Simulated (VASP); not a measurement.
# CeSb (F-43m) in VASP: single point with PBEsol

Aim: the single point of CeSb with PBEsol.

Program: VASP 6.6.1. These are calculated values, not measurements. Logs are shortened: lines on timing, memory, paths and dates and some standing lists are left out, and cuts for length are marked.

## (1) The crystal as given

It takes space group F-43m (No. 216, cubic). The conventional cell has a = 6.968 Å, b = 6.968 Å, c = 6.968 Å, α = 90.00°, β = 90.00°, γ = 90.00°. Around Ce (site symmetry -43m) lie 4 Sb at 3.02 Å. Sb (site symmetry -43m) is surrounded by 4 Ce at 3.02 Å.

The cell comes from a database or a generator and needn't be the stable form of this composition.

## (2) Single point, PBEsol, collinear spin, typed start

The input, INCAR:

```
ALGO = Normal
EDIFF = 1E-6
ENCUT = 520
GGA = PS
ISIF = 2
ISMEAR = 0
ISPIN = 2
LASPH = T
LCHARG = F
LMAXMIX = 6
LORBIT = 11
LREAL = F
LWAVE = F
MAGMOM = 1 0
NBANDS = 20
NELM = 150
PREC = Accurate
SIGMA = 0.05
```

The input, KPOINTS:

```
k-points
0
Gamma
  8 8 8
```

The input, POSCAR:

```
CeSb
1.0
    0.0000000000      3.4841934045      3.4841934045
    3.4841934045      0.0000000000      3.4841934045
    3.4841934045      3.4841934045      0.0000000000
Ce Sb
1 1
Direct
    0.0000000000      0.0000000000      0.0000000000
    0.2500000000      0.2500000000      0.2500000000
```

Potentials or basis: VASP PAW PBE potentials, release 64 (Ce, Sb).

Run with:

```bash
cat potpaw_PBE.64/Ce/POTCAR potpaw_PBE.64/Sb/POTCAR > POTCAR
mpirun -np 1 vasp_std > vasp.out
```

OUTCAR:

```text
EDIFF = 1E-6
   ENCUT = 520
   GGA = PS
   ISIF = 2
   ISMEAR = 0
   ISPIN = 2
   LASPH = T
   LORBIT = 11
   LREAL = F
   NELM = 150
   PREC = Accurate

 ion  position               nearest neighbor table
   1  0.000  0.000  0.000-   2 3.02   2 3.02   2 3.02   2 3.02
   2  0.250  0.250  0.250-   1 3.02   1 3.02   1 3.02   1 3.02

  LATTYP: Found a face centered cubic cell.
 ALAT       =     6.9683868090

  Lattice vectors:

 A1 = (   0.0000000000,   3.4841934045,   3.4841934045)
 A2 = (   3.4841934045,   0.0000000000,   3.4841934045)
 A3 = (   3.4841934045,   3.4841934045,   0.0000000000)

Analysis of symmetry for initial positions (statically):
=====================================================================
 Subroutine PRICEL returns:
 Original cell was already a primitive cell.

 Routine SETGRP: Setting up the symmetry group for a
 face centered cubic supercell.

 Subroutine GETGRP returns: Found 24 space group operations
 (whereof 24 operations were pure point group operations)
 out of a pool of 48 trial point group operations.

The static configuration has the point symmetry T_d .

Analysis of symmetry for dynamics (positions and initial velocities):
=====================================================================
 Subroutine PRICEL returns:
 Original cell was already a primitive cell.

 Routine SETGRP: Setting up the symmetry group for a
 face centered cubic supercell.

 Subroutine GETGRP returns: Found 24 space group operations
 (whereof 24 operations were pure point group operations)
 out of a pool of 48 trial point group operations.

The dynamic configuration has the point symmetry T_d .

Analysis of structural, dynamic, and magnetic symmetry:
=====================================================================
 Subroutine PRICEL returns:
 Original cell was already a primitive cell.

 Routine SETGRP: Setting up the symmetry group for a
 face centered cubic supercell.

 Subroutine GETGRP returns: Found 24 space group operations
 (whereof 24 operations were pure point group operations)
 out of a pool of 48 trial point group operations.

The overall configuration has the point symmetry T_d .

 Subroutine INISYM returns: Found 24 space group operations
 (whereof 24 operations are pure point group operations),
 and found     1 'primitive' translations

----------------------------------------------------------------------------------------

                                     Primitive cell

  volume of cell :      84.5935

  direct lattice vectors                    reciprocal lattice vectors
     0.000000000  3.484193405  3.484193405    -0.143505237  0.143505237  0.143505237
     3.484193405  0.000000000  3.484193405     0.143505237 -0.143505237  0.143505237
     3.484193405  3.484193405  0.000000000     0.143505237  0.143505237 -0.143505237

  length of vectors
     4.927393567  4.927393567  4.927393567     0.248558362  0.248558362  0.248558362

  position of ions in fractional coordinates (direct lattice)
     0.000000000  0.000000000  0.000000000
     0.250000000  0.250000000  0.250000000

  ion indices of the primitive-cell ions
   primitive index   ion index
                 1           1
                 2           2

----------------------------------------------------------------------------------------

 KPOINTS: k-points

Automatic generation of k-mesh.
 Grid dimensions read from file:
 generate k-points for:    8    8    8

 Generating k-lattice:

  Cartesian coordinates                     Fractional coordinates (reciprocal lattice)
    -0.017938155  0.017938155  0.017938155     0.125000000  0.000000000  0.000000000
     0.017938155 -0.017938155  0.017938155     0.000000000  0.125000000  0.000000000
     0.017938155  0.017938155 -0.017938155     0.000000000  0.000000000  0.125000000

  Length of vectors
     0.031069795  0.031069795  0.031069795

  Shift w.r.t. Gamma in fractional coordinates (k-lattice)
     0.000000000  0.000000000  0.000000000

 Subroutine IBZKPT returns following result:
 ===========================================

 Found     29 irreducible k-points:

 Following reciprocal coordinates:
            Coordinates               Weight
  0.000000  0.000000  0.000000      1.000000
  0.125000  0.000000  0.000000      8.000000
  0.250000  0.000000  0.000000      8.000000
  0.375000  0.000000  0.000000      8.000000
  0.500000  0.000000  0.000000      4.000000
  0.125000  0.125000  0.000000      6.000000
[... 16 lines left out ...]
  0.500000  0.250000  0.125000     48.000000
 -0.375000  0.250000  0.125000     24.000000
 [... further k-points ...]
   k-points           NKPTS =     29   k-points in BZ     NKDIM =     29   number of bands    NBANDS=     20
   number of dos      NEDOS =    301   number of ions     NIONS =      2
   total plane-waves  NPLWV =  64000
   dimension x,y,z NGX =    40 NGY =   40 NGZ =   40
   dimension x,y,z NGXF=    80 NGYF=   80 NGZF=   80
   ions per type =               1   1
   NGX,Y,Z   is equivalent  to a cutoff of  13.50, 13.50, 13.50 a.u.
   NGXF,Y,Z  is equivalent  to a cutoff of  26.99, 26.99, 26.99 a.u.
 SYSTEM =  unknown system
   PREC   = accura    normal or accurate (medium, high low for compatibility)
   ISTART =      0    job   : 0-new  1-cont  2-samecut
   ICHARG =      2    charge: 1-file 2-atom 10-const
   ISPIN  =      2    spin polarized calculation?
   LNONCOLLINEAR =      F non collinear calculations
   LSORBIT =      F    spin-orbit coupling
   LASPH  =      T    aspherical Exc in radial PAW
   ENCUT  =  520.0 eV  38.22 Ry    6.18 a.u.   9.16  9.16  9.16*2*pi/ulx,y,z
   NELM   =    150;   NELMIN=  2; NELMDL= -5     # of ELM steps
   EDIFF  = 0.1E-05   stopping-criterion for ELM
   LREAL  =      F    real-space projection
   EDIFFG = 0.1E-04   stopping-criterion for IOM
   NSW    =      0    number of steps for IOM
   IBRION =     -1    ionic relax: 0-MD 1-quasi-New 2-CG
   NFREE  =      0    steps in history (QN), initial steepest desc. (CG)
   ISIF   =      2    stress and relaxation
   ISYM   =      2    0-nonsym 1-usesym 2-fastsym
   POTIM  = 0.5000    time-step for ionic-motion
   TEBEG  =    0.0;   TEEND  =   0.0 temperature during run
   PSTRESS=    0.0 pullay stress
   NELECT =      17.0000    total number of electrons
   NUPDOWN=      -1.0000    fix difference up-down
   EMIN   =  10.00;   EMAX   =-10.00  energy-range for DOS
   EFERMI =   0.00;   METHOD = LEGACY
   ISMEAR =     0;   SIGMA  =   0.05  broadening in eV -4-tet -1-fermi 0-gaus
   EFERMI_NEDOS =   21; number of points for ismear=-14 and -15
   IALGO  =     38    algorithm
   IMIX   =      4    mixing-type and parameters
     AMIX     =   0.40;   BMIX     =  1.00
     AMIX_MAG =   1.60;   BMIX_MAG =  1.00
  volume/ion in A,a.u.               =      42.30       285.43
  Fermi-wavevector in a.u.,A,eV,Ry     =   0.958912  1.812081 12.510731  0.919513
  Thomas-Fermi vector in A             =   2.088062
   LORBIT       =     11    0 simple, 1 ext, 2 COOP (PROOUT), +10 PAW based schemes
   GGA     = PS    functional components
   LHFCALC =     F    Hartree Fock is set to
   AEXX    =    0.0000 exact exchange contribution
   IVDW    =     0    specifies the selected vdW correction
   LEPSILON=     F    determine dielectric tensor
   LRPA    =     F    only Hartree local field effects (RPA)
 spin polarized calculation
 Gauss-broadening in eV      SIGMA  =   0.05
  energy-cutoff  :      520.00
  volume of cell :       84.59
 maximum number of plane-waves:      2285
 NGX is ok and might be reduce to    40
   NGX = 19   NGY = 19   NGZ = 19

 number of electron      16.9999999 magnetization       0.9999999

 Free energy of the ion-electron system (eV)
  ---------------------------------------------------
  ext. energy  EPLUGINS =         0.00000000
  ---------------------------------------------------
  free energy    TOTEN  =       -11.58111642 eV

  energy without entropy =      -11.57883538  energy(sigma->0) =      -11.57997590

 E-fermi :   4.3908     XC(G=0):  -8.4705

 val. band max:        4.3893015934   @ k =  -0.2500   0.5000   0.2500
 cond. band min:       4.4330694140   @ k =   0.5000   0.0000   0.0000
 fundamental gap:      0.0437678206
 Fermi energy:         4.3907904859

 spin component 1

 k-point     1 :       0.0000    0.0000    0.0000
  band No.  band energies     occupation
      1     -30.7476      1.00000
      2     -13.5331      1.00000
      3     -13.5331      1.00000
      4     -13.5331      1.00000
      5      -4.6572      1.00000
      6       2.3095      1.00000
[... 12 lines left out ...]
     19       9.7761      0.00000
     20       9.7761      0.00000
[... 507 lines left out ...]
 k-point    24 :      -0.3750    0.2500    0.1250
  band No.  band energies     occupation
      1     -30.7400      1.00000
      2     -13.6875      1.00000
      3     -13.5891      1.00000
      4     -13.5657      1.00000
      5      -3.9739      1.00000
      6       2.1180      1.00000
[... 12 lines left out ...]
     19       8.0654      0.00000
     20       8.3657      0.00000

 [... further k-points ...]

 spin component 2

 k-point     1 :       0.0000    0.0000    0.0000
  band No.  band energies     occupation
      1     -30.3142      1.00000
      2     -13.1918      1.00000
      3     -13.1918      1.00000
      4     -13.1918      1.00000
      5      -4.6573      1.00000
      6       2.3952      1.00000
[... 12 lines left out ...]
     19       9.9145      0.00000
     20       9.9145      0.00000
[... 507 lines left out ...]
 k-point    24 :      -0.3750    0.2500    0.1250
  band No.  band energies     occupation
      1     -30.3061      1.00000
      2     -13.3567      1.00000
      3     -13.2506      1.00000
      4     -13.2261      1.00000
      5      -3.9723      1.00000
      6       2.1890      1.00000
[... 12 lines left out ...]
     19       8.3036      0.00000
     20       8.5322      0.00000

 [... further k-points ...]
[... 5 lines left out ...]
  --------------------------------------------------------------------------------------
  -------------------------------------------------------------------------------------
  Total        0.8299089      0.8299089      0.8299089     -0.0000000      0.0000000     -0.0000000
  in kB       15.7182527     15.7182527     15.7182527     -0.0000000      0.0000000     -0.0000000
  external PRESSURE =      15.7182527 kB  Pullay stress =       0.0000000 kB

 VOLUME and BASIS-vectors are now :
 -----------------------------------------------------------------------------
  energy-cutoff  :      520.00
  volume of cell :       84.59
      direct lattice vectors                 reciprocal lattice vectors
     0.000000000  3.484193405  3.484193405    -0.143505237  0.143505237  0.143505237
     3.484193405  0.000000000  3.484193405     0.143505237 -0.143505237  0.143505237
     3.484193405  3.484193405  0.000000000     0.143505237  0.143505237 -0.143505237

 POSITION                                       TOTAL-FORCE (eV/Angst)
 -----------------------------------------------------------------------------------
      0.00000      0.00000      0.00000        -0.000000     -0.000000     -0.000000
      1.74210      1.74210      1.74210         0.000000      0.000000      0.000000
 -----------------------------------------------------------------------------------
    total drift:                               -0.000000     -0.000000     -0.000000

  FREE ENERGIE OF THE ION-ELECTRON SYSTEM (eV)
  ---------------------------------------------------
  free  energy   TOTEN  =       -11.5811164223 eV

  energy  without entropy=      -11.5788353849  energy(sigma->0) =      -11.57997590

 total charge

# of ion       s       p       d       f       tot
--------------------------------------------------
    1        2.049   5.673   0.771   1.108   9.602
    2        1.137   1.466   0.007   0.000   2.610
--------------------------------------------------
tot          3.186   7.139   0.778   1.108  12.212

 magnetization (x)

# of ion       s       p       d       f       tot
--------------------------------------------------
    1       -0.001  -0.003   0.037   0.902   0.935
    2       -0.002  -0.023   0.002   0.000  -0.023
--------------------------------------------------
tot         -0.003  -0.026   0.039   0.902   0.912
```

Wall time 2 min (1 thread of Intel Xeon Platinum 8488C (Sapphire Rapids), shared host); peak memory 0.33 GiB.

Results:

```
Free energy                                           : -11.5811 eV
Pressure                                              : 1.6 GPa
Band gap on the k mesh                                : 0.04 eV, indirect (least direct gap 0.06 eV)
Net moment                                            : 1.00 μB per cell
Site moments                                          : Ce +0.94; Sb -0.02 μB
Valence electrons inside the program's atomic spheres : Ce 9.60; Sb 2.61
```

Levels at points of the mesh, in eV from the valence-band top:
Spin up:
```tsv
k point	band 5	band 6	band 7	band 8	band 9	band 10	band 11	band 12	band 13	band 14
(0.00, 0.00, 0.00)	-9.05	-2.08	-2.08	-2.08	-0.31	0.14	0.14	0.14	0.40	0.40
(0.50, 0.00, 0.00)	-8.47	-2.41	-1.73	-1.73	-0.11	0.04	0.18	0.18	0.31	0.31
(0.50, 0.50, 0.00)	-8.26	-2.97	-1.03	-1.03	-0.08	0.06	0.13	0.13	0.27	0.30
```
Spin down:
| k point | band 4 | band 5 | band 6 | band 7 | band 8 | band 9 | band 10 | band 11 | band 12 | band 13 |
| --- | --- | --- | --- | --- | --- | --- | --- | --- | --- | --- |
| (0.00, 0.00, 0.00) | -17.58 | -9.05 | -1.99 | -1.99 | -1.99 | 0.65 | 0.65 | 0.65 | 0.75 | 0.75 |
| (0.50, 0.00, 0.00) | -17.60 | -8.47 | -2.33 | -1.67 | -1.67 | 0.54 | 0.64 | 0.64 | 0.69 | 0.69 |
| (0.50, 0.50, 0.00) | -17.64 | -8.26 | -2.94 | -0.97 | -0.97 | 0.41 | 0.63 | 0.63 | 0.64 | 0.74 |

Caveat: the magnetic or orbital state may not be the lowest; the PAW data sets were made with another functional, which shifts forces and pressure a little; spin-orbit coupling is left out, which moves the levels of the heavy elements; without U or exact exchange the f levels are misplaced, which can shift volumes.
